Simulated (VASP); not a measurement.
Runs of VASP 6.6.1 on Cu5C2. The cell holds a slab with vacuum, 7 atoms: a = 2.556 Å, b = 2.556 Å, c = 25.348 Å, α = 90.00°, β = 90.00°, γ = 120.00°. The cell was built by a generator and needn't be a form met in nature.

```tsv
level	potentials or basis	gap on the mesh (eV)	largest force (eV/Å)
LDA	VASP PAW LDA potentials, release 64 (Cu, C)	none	(a)
PBE+D4	VASP PAW PBE potentials, release 64 (Cu, C)	none	0.16
PBE+TS	VASP PAW PBE potentials, release 64 (Cu, C)	none	0.17
PBE+D3(BJ)	VASP PAW PBE potentials, release 64 (Cu, C)	none	0.16
PBE	VASP PAW PBE potentials, release 64 (Cu, C)	none	0.01
```

Alike in all rows: task single point; no spin polarisation; cell as given; k mesh 12 × 12 × 1; cutoff (eV) 520; smearing fermi-dirac 0.05 eV.

Task: Estimate the missing entries.

Result: (a) 0.49.

Caveats: atom-pairwise D2, TS and ULG terms overbind metals (some runs).

A gap of «none» marks a metal or a gap under the smearing width.

Cost: 5 timed runs behind this (inputs of 7 atoms) needed 3 to 3.1 min of wall time each (median 3.1 min), on one MPI rank of Intel Xeon Platinum 8488C (Sapphire Rapids). The hosts were shared, so the times are rough.
